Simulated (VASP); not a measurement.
Here is the system:

```xyz
2
Lattice="2.3821 -2.4473 -0.6958 2.3821 2.4473 -0.6958 1.0479 0.0000 3.3277" Properties=species:S:1:pos:R:3 pbc="T T T"
Bi     1.4544     0.0000     0.4845
Bi     4.3576     0.0000     1.4516
```

Calculation: LDA (Ceperley-Alder, Perdew-Zunger), VASP's LDA PAW potentials (set 64) (plane waves; VASP 6.6.1). Numerical set-up: 500 eV cut-off, 11×11×11 Γ-centred mesh, first-order Methfessel-Paxton smearing of 0.10 eV, potentials Bi_d.

Question: The ions, cell shape and volume at an external pressure of 45.0 GPa are relaxed. Give the cell that the relaxation ends in.

Answer: 
```xyz
2
Lattice="2.3572 -2.4632 -0.7154 2.3572 2.4632 -0.7154 1.0116 0.0000 3.3347" Properties=species:S:1:pos:R:3 pbc="T T T"
Bi     1.4322     0.0000     0.4762
Bi     4.2939     0.0000     1.4277
```
Space group Im-3m (229), at a tolerance of 0.03 Å.

Question: How do energy and volume change from the first to the last step?

Answer: The energy (σ→0) changes by +5.8 meV/atom and the volume by -0.2 %, in 6 ionic steps.

The element is Bi, in a cell derived from the A7 structure that is already close to bcc at the start and relaxes to bcc. This run relaxes it under an external pressure of 45 GPa. Symmetry was kept, so distortions that lower it aren't found.
